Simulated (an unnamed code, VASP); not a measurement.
# Cross-check of Cu8BN (Cu(111) / 1 layers hBN / Cu(111)) between VASP and the unnamed code

Aim: how closely do two programs agree when they are given the same cell, functional and k mesh? Of the first pair: The structure shown is the start of the unnamed-code relaxation below; VASP solves that cell, so the two are compared at the walk's first step.

Method: plane waves, with VASP 6.6.1 beside it; PBE with D3(BJ), in the unnamed code.

### 1. Set-up

The cell holds 10 atoms: 8 Cu, 1 N and 1 B. Cell: a = 2.556 Å, b = 2.556 Å, c = 33.923 Å, α = 90.0°, β = 90.0°, γ = 120.0°. Vacuum lies along c.

### 2. The unnamed code: relaxation, PBE with D3(BJ)

The unnamed code runs on its PAW soft_1 files.

The two programs are compared at the cell with which this relaxation starts, whose forces are those of its first step.

Input file input.yaml:

```yaml
crystal:
  lattice:
    - [2.5561627297, 0.0, 0.0]
    - [-1.2780813649, 2.2137018601, 0.0]
    - [0.0, 0.0, 33.9225887747]
  atoms:
    - { symbol: Cu, position: [0.0, 0.0, 0.1768732935] }
    - { symbol: Cu, position: [0.3333333333, 0.6666666667, 0.2383986135] }
    - { symbol: Cu, position: [0.6666666667, 0.3333333333, 0.2999239335] }
    - { symbol: Cu, position: [0.0, 0.0, 0.3614492534] }
    - { symbol: "N", position: [0.0, 0.0, 0.4557816766] }
    - { symbol: B, position: [0.3333333333, 0.6666666667, 0.4557816766] }
    - { symbol: Cu, position: [0.0, 0.0, 0.5501140998] }
    - { symbol: Cu, position: [0.3333333333, 0.6666666667, 0.6116394198] }
    - { symbol: Cu, position: [0.6666666667, 0.3333333333, 0.6731647398] }
    - { symbol: Cu, position: [0.0, 0.0, 0.7346900598] }
kpoints:
  mp_grid: { grid: [11, 11, 1] }
hamiltonian:
  xc: pbe
  dispersion: d3bj
  pseudopotentials: { kind: paw, paw: { folder: soft_1 } }
scf:
  occupations: { method: fermi_dirac, width: 0.1 }
relax:
  f_tol: 0.03
  max_steps: 80
  constraints: [{ sites: [0, 1] }]
output:
  write_potential: true
  write_density: true
  volumetric_format: npy
```

On the command line:

```
$ dft run input.yaml --threads 4 --pin off --max-ram 15360MiB --backend cpu --events-out ev --progress --plain --runs-dir out
```

Numbers of over 12 decimals in the logs are rounded to 6 here.

Log:

```text
Engine: dft, x86_64-unknown-linux-gnu
Pseudopotentials: kind: paw
Pseudopotential: Cu, paw, valence charge 19, recommended cutoff 420 eV (normal), soft_1/Cu.paw
Pseudopotential: N, paw, valence charge 5, recommended cutoff 420 eV (normal), soft_1/N.paw
Pseudopotential: B, paw, valence charge 3, recommended cutoff 420 eV (normal), soft_1/B.paw
Functional definition: PBE
  parameter kappa = 0.804
  parameter beta = 0.066725
  exchange = pbe_x(kappa = kappa, mu = beta*pi^2/3)
  correlation = pbe_c(beta = beta)
Crystal: 10 atoms, lattice volume = 191.954 Å³
Basis set: ecut = 420 eV, 3827 PW (Γ), exchange–correlation on 36×36×480 points (8 copies of the dense FFT grid, shifted against one another)
Bands: 96, of which v1, the nominal top of the filled ones, is band 80 counted from 1 (79 counted from 0)
Symmetry: 6 space group operations
Space group: P3m1 (ITA 156), of the structure as read, at distance tolerance 5.8e-5 Å
k-points: 16 of 121 (time reversal used)
Non-local potential: Cu, projectors of the file, l = 0: 3, l = 1: 2, l = 2: 3, l = 3: 1
Non-local potential: N, projectors of the file, l = 0: 2, l = 1: 2, l = 2: 1
Non-local potential: B, projectors of the file, l = 0: 2, l = 1: 2, l = 2: 1
PAW form: soft (Blöchl's): semilocal exchange-correlation on the pseudo side does not see the compensation charge
PAW one-centre angular grid: Cu, 590 points (default); XC on 64 Gauss nodes
PAW one-centre angular grid: N, 110 points (default); XC on 64 Gauss nodes
PAW one-centre angular grid: B, 110 points (default); XC on 64 Gauss nodes
Initial wavefunctions: pseudopotential atomic-orbital guess
Functional: x = pbe(κ = 0.804, μ = 0.219515), c = pbe(β = 0.066725)
SCF iter   1: F=—  HF=-53554.600002 eV  |F-HF|=—  |Δ(HF+E_count)|=         —  Δρ=2.01e-1  dr2=6.48e1  ethr=3.10e-3  ⟨swp⟩=6.2  Hψ=6031  notcnv=0  defer=17
preconditioner: auto → LDOS  [metal: Δε(μ)=0.063 eV  Ē_g=8.113 eV  σ=0.100 eV  W_gap=0.15  n_scr=28 (ndim 8)  ℏωp=26.3 eV  f_vac=0.360  D(μ)=6.79/eV (n_scr^D=26)  β→1.0]
SCF iter   2: F=—  HF=-53585.876032 eV  |F-HF|=—  |Δ(HF+E_count)|=    3.13e1  Δρ=3.30e-1  dr2=1.57e2  ethr=3.10e-3  ⟨swp⟩=4.1  Hψ=4975  notcnv=0  defer=77  recentre
SCF iter   3: F=—  HF=-53546.971582 eV  |F-HF|=—  |Δ(HF+E_count)|=    3.89e1  Δρ=6.21e-2  dr2=6.49e0  ethr=3.10e-3  ⟨swp⟩=4.0  Hψ=4163  notcnv=0  defer=86
SCF iter   4: F=—  HF=-53546.585510 eV  |F-HF|=—  |Δ(HF+E_count)|=   3.86e-1  Δρ=4.95e-2  dr2=2.97e0  ethr=3.10e-3  ⟨swp⟩=2.3  Hψ=2701  notcnv=0  defer=80
SCF iter   5: F=—  HF=-53546.087685 eV  |F-HF|=—  |Δ(HF+E_count)|=   4.98e-1  Δρ=9.44e-3  dr2=3.33e-1  ethr=1.85e-3  ⟨swp⟩=2.1  Hψ=2533  notcnv=0  defer=81
SCF iter   6: F=—  HF=-53546.064462 eV  |F-HF|=—  |Δ(HF+E_count)|=   2.32e-2  Δρ=3.77e-3  dr2=4.70e-2  ethr=2.08e-4  ⟨swp⟩=2.2  Hψ=2103  notcnv=0  defer=81
SCF iter   7: F=—  HF=-53546.060643 eV  |F-HF|=—  |Δ(HF+E_count)|=   3.82e-3  Δρ=2.57e-3  dr2=7.54e-3  ethr=2.94e-5  ⟨swp⟩=2.2  Hψ=2449  notcnv=0  defer=80
SCF iter   8: F=—  HF=-53546.059422 eV  |F-HF|=—  |Δ(HF+E_count)|=   1.22e-3  Δρ=8.43e-4  dr2=1.18e-3  ethr=4.71e-6  ⟨swp⟩=2.1  Hψ=2194  notcnv=0  defer=80
SCF iter   9: F=—  HF=-53546.059376 eV  |F-HF|=—  |Δ(HF+E_count)|=   4.66e-5  Δρ=2.74e-4  dr2=1.53e-4  ethr=7.36e-7  ⟨swp⟩=2.0  Hψ=2126  notcnv=0  defer=80
SCF iter  10: F=—  HF=-53546.059426 eV  |F-HF|=—  |Δ(HF+E_count)|=   5.07e-5  Δρ=2.47e-4  dr2=8.26e-5  ethr=9.59e-8  ⟨swp⟩=2.2  Hψ=2324  notcnv=0  defer=80
SCF iter  11: F=-53546.059422 eV  HF=-53546.059422 eV  |F-HF|=3.87e-7  |Δ(HF+E_count)|=   4.05e-6  Δρ=7.43e-5  dr2=7.13e-6  ethr=1.41e-8  ⟨swp⟩=10.3  Hψ=13018  notcnv=0
SCF 1 converged in 11 iterations: F = -53546.059422 eV  dr2 = 7.13e-6
  greatest PAW one-centre occupation: 1.000 electrons in one spin orbital (limit 2), on the Cu atom at site 0 (counted from 0), in its partial waves of l = 0
relax step   1: F+E_penalty+E_count = -53546.05942186 eV  Δ(F+E_penalty+E_count) = +0.000e0 eV  max|allowed force component| = 1.792e-1 eV/Å  Δτ_max = 0.0000 Å  (11 SCF iters, dr2 threshold 2.25e-5 eV, accepted)
Initial density: handed on by an earlier stage of this run
Initial wavefunctions: those handed on with the density
iter 1 solved again at ethr=8.20e-4 eV; its pass at ethr=3.10e-3 eV (dr2=1.31e0 eV) is discarded
SCF iter   1: F=—  HF=-53546.276427 eV  |F-HF|=—  |Δ(HF+E_count)|=         —  Δρ=2.59e-2  dr2=1.32e0  ethr=8.20e-4  ⟨swp⟩=1.2  Hψ=6271  notcnv=0  defer=56
preconditioner: auto → LDOS  [metal: Δε(μ)=0.093 eV  Ē_g=8.957 eV  σ=0.100 eV  W_gap=0.23  n_scr=28 (ndim 8)  ℏωp=26.3 eV  f_vac=0.370  D(μ)=2.80/eV (n_scr^D=16)  β→1.0]
SCF iter   2: F=—  HF=-53546.426768 eV  |F-HF|=—  |Δ(HF+E_count)|=   1.50e-1  Δρ=3.47e-2  dr2=1.94e0  ethr=8.20e-4  ⟨swp⟩=3.4  Hψ=3027  notcnv=0  defer=56
[...]
relax step   6: F+E_penalty+E_count = -53546.14659490 eV  Δ(F+E_penalty+E_count) = -1.172e-2 eV  max|allowed force component| = 2.061e-2 eV/Å  Δτ_max = 0.1948 Å  (12 SCF iters, accepted)
NSCF: frozen V_eff on 16 k-points
the band table was solved once a step of the walk had ended and its energy, with any forces and stress, was formed, with the checks that follow a solve (7557 applications of the Hamiltonian). They found nothing against the state; the energy, forces and stress were not computed again (output.eigenvalues in the input reference)
WARN: The output density's exchange-correlation potential varies sharply where the density is thin. Do not read a vacuum level from v_tot or v_xc, or from such a field of the output density. On a cell that repeats whose density bears no net charge and no dipole along the vacuum's axis use v_es (v_loc + v_h of the components); under efield.dipole_correction with no amplitude use v_es + v_field, which holds any externa [...]
SCF converged after 12 iterations
Free energy (F): -53546.146595 eV
Harris-Foulkes:  -53546.146595 eV  (|F-HF|=3.90e-7)
Internal energy: -53546.059148 eV  (E = F + TS)
E sigma→0 (E₀):  -53546.102872 eV
Entropy (-TS):   -0.087447 eV (-8.745 meV/atom)
Fermi energy:    6.764005 eV
--- Per-component energies (eV) ---
  E_band       = -4395.594581
  E_kinetic    = 2271.877095
  E_local      = -369650.234732  (includes V_loc(G=0)·N_el)
  E_nonlocal   = 7173.456084
  E_hartree    = 181301.682705
  E_xc         = -640.094312
  E_vxc        = -820.956279  (∫ρ·V_xc dr)
  E_paw        = -14736.424220  (= ΣΔE_a)
  E_vpaw       = -5973.101221  (= ΣTr[D̂ρ^β])
  E_aug_tail   = 0.008739  (compensation charges beyond the density's cutoff)
  E_ewald      = 140737.847552
  E_disp       = -4.178059  (pairwise vdW)
  E_smearing   = -0.087447  (= −TS)
  E_closure    = 0.000000  (closes the sum)
  Σ components = -53546.146595   (vs F -53546.146595, Δ=0.00e0)
--- Forces (eV/Å), atoms counted from 1 ---
  atom   1  Cu     0.00000000    -0.00000000     0.17474703
  atom   2  Cu    -0.00000000     0.00000000    -0.11928175
  atom   3  Cu     0.00000000    -0.00000000    -0.00318184
  atom   4  Cu    -0.00000000     0.00000000     0.00945744
  atom   5  N      0.00000000    -0.00000000    -0.02060966
  atom   6  B      0.00000000     0.00000000     0.00314467
  atom   7  Cu     0.00000000    -0.00000000     0.00022028
  atom   8  Cu     0.00000000     0.00000000    -0.01458603
  atom   9  Cu     0.00000000    -0.00000000    -0.01424186
  atom  10  Cu    -0.00000000     0.00000000    -0.01579742
  max |Σ_I F_I| component: 1.29e-4 eV/Å
--- Band table (eV; the first three rows and the last of 16) ---
  k-point 0: bands = [... 76 lower, 5.0702, 5.0702, 5.2420, 5.2420, 5.2568, 5.2568, 5.5186, 6.0065, ... 12 higher]
  k-point 1: bands = [... 76 lower, 5.0418, 5.0439, 5.0692, 5.1832, 5.2446, 5.2580, 6.0458, 6.4891, ... 12 higher]
  k-point 2: bands = [... 76 lower, 5.0417, 5.0648, 5.2513, 5.2615, 5.3516, 5.5436, 6.8897, 7.3208, ... 12 higher]
  k-point 15: bands = [... 76 lower, 8.2506, 9.2967, 9.3416, 9.6216, 9.7228, 10.2793, 10.4352, 10.8487, ... 12 higher]
--- Relaxed structure (6 steps of the walk, 6 accepted, 0 SCFs on fresh bases) ---
  F+E_penalty+E_count = -53546.14659490 eV   max|allowed force component| = 2.061e-2 eV/Å
  atoms:
    - { symbol: Cu, position: [-1.4802973661453342e-17, -2.5905203907947246e-17, 0.1768732935] }
    - { symbol: Cu, position: [0.333333, 0.666667, 0.238399] }
    - { symbol: Cu, position: [0.666667, 0.333333, 0.298905] }
    - { symbol: Cu, position: [-1.5454720002738442e-17, -2.329821854283234e-17, 0.359151] }
    - { symbol: N, position: [-1.8407161907361425e-17, -1.1488450924455379e-17, 0.443071] }
    - { symbol: B, position: [0.333333, 0.666667, 0.443055] }
    - { symbol: Cu, position: [-2.1853700573681208e-17, 2.2977037406883647e-18, 0.525248] }
    - { symbol: Cu, position: [0.333333, 0.666667, 0.585407] }
    - { symbol: Cu, position: [0.666667, 0.333333, 0.645816] }
    - { symbol: Cu, position: [-2.289184494485751e-17, 6.45028122535294e-18, 0.706163] }
```

Run time: 70 s. Hardware: 4 threads of AMD EPYC 7R13 (Zen 3), shared host; peak memory 0.89 GiB.

### 3. VASP: single point, PBE with D3(BJ), start cell, pair 1

The same cell, functional, mesh and smearing now go to VASP, with its own data sets.

Lines of VASP's logs that name or quote its potential files are left out.

Input file INCAR:

```
SYSTEM = Cu8BN
PREC = Accurate
ENCUT = 520
EDIFF = 1E-06
NELM = 120
ISMEAR = -1
SIGMA = 0.1
LREAL = .FALSE.
ALGO = Normal
GGA = PE
IVDW = 12
NBANDS = 59
LASPH = .TRUE.
LORBIT = 11
LWAVE = .FALSE.
LCHARG = .FALSE.
ISIF = 2
GGA_COMPAT = .FALSE.
KPAR = 2
```

Input file POSCAR:

```
Cu8BN
1.0
    2.5561627297      0.0000000000      0.0000000000
   -1.2780813649      2.2137018601      0.0000000000
    0.0000000000      0.0000000000     33.9225887747
Cu N B
8 1 1
Direct
    0.0000000000      0.0000000000      0.1768732935
    0.3333333333      0.6666666667      0.2383986097
    0.6666666667      0.3333333333      0.2999239258
    0.0000000000      0.0000000000      0.3614492420
    0.0000000000      0.0000000000      0.5501140884
    0.3333333333      0.6666666667      0.6116394341
    0.6666666667      0.3333333333      0.6731647502
    0.0000000000      0.0000000000      0.7346900664
    0.0000000000      0.0000000000      0.4557816652
    0.3333333333      0.6666666667      0.4557816652
```

Input file KPOINTS:

```
Automatic mesh
0
Gamma
11 11 1
0 0 0
```

PAW data sets: Cu, N and B (PBE family, release 64).

On the command line:

```
$ mpirun -np 2 vasp_std
```

Log:

```text
[banner, memory and clock lines left out]
running    2 mpi-ranks, on    1 nodes
 distrk:  each k-point on    1 cores,    2 groups
 distr:  one band on    1 cores,    1 groups

 POSCAR found type information on POSCAR CuN B
 POSCAR found :  3 types and      10 ions
 LDA part: xc-table for (Slater+PW92), standard interpolation
 POSCAR, INCAR and KPOINTS ok, starting setup
 FFT: planning ... GRIDC
 FFT: planning ... GRID_SOFT
 FFT: planning ... GRID
 WAVECAR not read
 entering main loop
       N       E                     dE             d eps       ncg     rms          rms(c)
DAV:   1     0.944412781225E+03    0.94441E+03   -0.42063E+04  1888   0.235E+03
DAV:   2     0.107958776856E+03   -0.83645E+03   -0.80269E+03  1888   0.478E+02
DAV:   3    -0.398352815170E+02   -0.14779E+03   -0.13471E+03  2364   0.235E+02
DAV:   4    -0.534983131575E+02   -0.13663E+02   -0.13135E+02  2570   0.760E+01
DAV:   5    -0.541055919759E+02   -0.60728E+00   -0.59779E+00  2912   0.151E+01    0.237E+01
DAV:   6    -0.513040470808E+02    0.28015E+01   -0.11476E+02  2370   0.162E+02    0.144E+01
DAV:   7    -0.595440568597E+02   -0.82400E+01   -0.13911E+02  2508   0.210E+02    0.307E+01
DAV:   8    -0.463651573343E+02    0.13179E+02   -0.47779E+01  2936   0.848E+01    0.707E+00
DAV:   9    -0.458216489150E+02    0.54351E+00   -0.72225E+00  3328   0.524E+01    0.395E+00
DAV:  10    -0.477470007088E+02   -0.19254E+01   -0.19382E+01  2892   0.456E+01    0.737E+00
DAV:  11    -0.457319282641E+02    0.20151E+01   -0.17625E+01  3090   0.386E+01    0.245E+00
DAV:  12    -0.456413379661E+02    0.90590E-01   -0.58219E-01  2730   0.217E+01    0.133E+00
DAV:  13    -0.456354263597E+02    0.59116E-02   -0.19695E-01  2736   0.131E+01    0.882E-01
DAV:  14    -0.456277842027E+02    0.76422E-02   -0.11784E-01  2544   0.958E+00    0.529E-01
[...]
DAV:  27    -0.456131473797E+02   -0.68450E-05   -0.30741E-06  1447   0.458E-02    0.359E-03
DAV:  28    -0.456131598699E+02   -0.12490E-04   -0.28573E-06  1316   0.384E-02    0.247E-03
DAV:  29    -0.456131700958E+02   -0.10226E-04   -0.22941E-06  1443   0.211E-02    0.300E-03
DAV:  30    -0.456131738346E+02   -0.37388E-05   -0.72568E-07  1236   0.166E-02    0.157E-03
DAV:  31    -0.456131773559E+02   -0.35214E-05   -0.39859E-07  1197   0.976E-03    0.122E-03
DAV:  32    -0.456131809275E+02   -0.35716E-05   -0.33668E-07  1163   0.114E-02    0.677E-04
DAV:  33    -0.456131828951E+02   -0.19676E-05   -0.15794E-07  1136   0.669E-03    0.689E-04
DAV:  34    -0.456131835497E+02   -0.65459E-06   -0.85941E-08  1150   0.447E-03
   1 F= -.49624861E+02 E0= -.49582848E+02  d E =-.840255E-01
```

Hardware: 2 MPI ranks of AMD EPYC 7R43 (Zen 3), shared host.

From OUTCAR (step 3):

```text
ion  position               nearest neighbor table
   1  0.000  0.000  0.177-   2 2.56   2 2.56   2 2.56
   2  0.333  0.667  0.238-   3 2.56   3 2.56   3 2.56   1 2.56   1 2.56   1 2.56
   3  0.667  0.333  0.300-   2 2.56   2 2.56   2 2.56   4 2.56   4 2.56   4 2.56
   4  0.000  0.000  0.361-   3 2.56   3 2.56   3 2.56
   5  0.000  0.000  0.550-   6 2.56   6 2.56   6 2.56
   6  0.333  0.667  0.612-   7 2.56   7 2.56   7 2.56   5 2.56   5 2.56   5 2.56
   7  0.667  0.333  0.673-   6 2.56   6 2.56   6 2.56   8 2.56   8 2.56   8 2.56
   8  0.000  0.000  0.735-   7 2.56   7 2.56   7 2.56
   9  0.000  0.000  0.456-  10 1.48  10 1.48  10 1.48
  10  0.333  0.667  0.456-   9 1.48   9 1.48   9 1.48

  LATTYP: Found a hexagonal cell.
 ALAT       =     2.5561627297
 C/A-ratio  =    13.2709034447

 Subroutine GETGRP returns: Found  6 space group operations
 (whereof  6 operations were pure point group operations)

The static configuration has the point symmetry C_3v.

 Found     16 irreducible k-points:

   k-points           NKPTS =     16   k-points in BZ     NKDIM =     16   number of bands    NBANDS=     59

   dimension x,y,z NGX =    20 NGY =   20 NGZ =  252
   dimension x,y,z NGXF=    40 NGYF=   40 NGZF=  504

   ENCUT  =  520.0 eV  38.22 Ry    6.18 a.u.   4.75  4.75 63.07*2*pi/ulx,y,z

   NELECT =      96.0000    total number of electrons

 k-points in reciprocal lattice and weights: Automatic mesh
   0.00000000  0.00000000  0.00000000       0.008
   0.09090909  0.00000000  0.00000000       0.050
   0.18181818  0.00000000  0.00000000       0.050
   0.27272727 -0.00000000  0.00000000       0.050
   0.36363636  0.00000000  0.00000000       0.050
   0.45454545 -0.00000000  0.00000000       0.050
   0.09090909  0.09090909  0.00000000       0.050
   0.18181818  0.09090909  0.00000000       0.099
   0.27272727  0.09090909  0.00000000       0.099
[...]
0.27272727  0.27272727  0.00000000       0.050
   0.36363636  0.27272727  0.00000000       0.050

 average (electrostatic) potential at core
       1 -68.7279       2 -69.0550       3 -69.0639       4 -68.7862       5 -68.7861
       6 -69.0638       7 -69.0547       8 -68.7277       9 -67.2032      10 -31.4241

 E-fermi :   2.1805

 k-point     1 :       0.0000    0.0000    0.0000
  band No.  band energies     occupation
    ...
     49       0.6454      2.00000
     50       0.6454      2.00000
     51       0.9263      1.99999
     52       1.2950      1.99971
     53       1.9481      1.82172
     54       2.4700      0.10488
     55       6.5015      0.00000
     56       6.7137      0.00000
     57       7.4429      0.00000
     58       8.3393      0.00000
    ...

 k-point     2 :       0.0909    0.0000    0.0000
  band No.  band energies     occupation
    ...
     48       0.5401      2.00000
     49       0.6471      2.00000
     50       0.6473      2.00000
     51       1.4457      1.99871
     52       1.7375      1.97646
     53       2.5854      0.03429
     54       3.0003      0.00055
     55       6.7327      0.00000
     56       6.9431      0.00000
     57       7.6492      0.00000
    ...

 k-point     3 :       0.1818    0.0000    0.0000
  band No.  band energies     occupation
    ...
     47       0.6517      2.00000
     48       0.6519      2.00000
     49       0.7661      2.00000
     50       0.8644      2.00000
     51       2.2698      0.58105
     52       2.5291      0.05943
     53       3.8590      0.00000
     54       4.1991      0.00000
     55       7.4117      0.00000
     56       7.6222      0.00000
    ...

 Edisp (eV)   -4.01168

  Total      -6.99935    -6.99935    -3.03557     0.00000     0.00000    -0.00000
  in kB     -58.42132   -58.42132   -25.33696     0.00000     0.00000    -0.00000
  external pressure =      -47.39 kB  Pullay stress =        0.00 kB

  energy-cutoff  :      520.00
  volume of cell :      191.95
      direct lattice vectors                 reciprocal lattice vectors
     2.556162730  0.000000000  0.000000000     0.391211400  0.225866007  0.000000000
    -1.278081365  2.213701860  0.000000000     0.000000000  0.451732014  0.000000000
     0.000000000  0.000000000 33.922588775     0.000000000  0.000000000  0.029478882

 POSITION                                       TOTAL-FORCE (eV/Angst)
 -----------------------------------------------------------------------------------
      0.00000      0.00000      6.00000        -0.000000      0.000000      0.156003
     -0.00000      1.47580      8.08710        -0.000000     -0.000000      0.039195
      1.27808      0.73790     10.17420         0.000000     -0.000000     -0.000086
      0.00000      0.00000     12.26129        -0.000000      0.000000     -0.091424
      0.00000      0.00000     18.66129         0.000000      0.000000      0.092358
     -0.00000      1.47580     20.74839        -0.000000      0.000000      0.000647
      1.27808      0.73790     22.83549         0.000000     -0.000000     -0.038796
      0.00000      0.00000     24.92259        -0.000000     -0.000000     -0.156159
      0.00000      0.00000     15.46129        -0.000000      0.000000     -0.001211
     -0.00000      1.47580     15.46129        -0.000000      0.000000     -0.000526
 -----------------------------------------------------------------------------------
    total drift:                               -0.000000     -0.000002      0.002762

  FREE ENERGIE OF THE ION-ELECTRON SYSTEM (eV)
  ---------------------------------------------------
  free  energy   TOTEN  =       -49.6248606235 eV

  energy  without entropy=      -49.5408351429  energy(sigma->0) =      -49.58284788

 total charge
# of ion       s       p       d       tot
------------------------------------------
    1        0.454   0.291   9.185   9.931
    2        0.443   0.374   9.181   9.998
    3        0.443   0.375   9.181   9.998
    4        0.454   0.297   9.186   9.937
    5        0.454   0.297   9.186   9.937
    6        0.443   0.375   9.181   9.998
    7        0.443   0.374   9.181   9.998
    8        0.454   0.291   9.185   9.931
    9        1.221   2.735   0.000   3.956
   10        0.717   1.338   0.000   2.055
--------------------------------------------------
tot          5.525   6.748  73.465  85.738

[... 3 further parts left out ...]
```

This run has no spin polarisation, so a moment on Cu, if there is one, isn't seen.

[end of part 1 of 2]

[Lines on the potential files, build, host, timing and source positions are cut from VASP's logs without a mark.]

[Logs are printed without paths, hosts, clocks, repeated set-up lines and the standing remarks that a program may print on its own settings, such as how far it seeks lower states.]

[Hosts, paths, dates, database ids (printed as entryN), source tags and the programs' standing remarks are cut or masked in the printed files.]

[VASP runs that did not converge can be left out without a line of their own.]
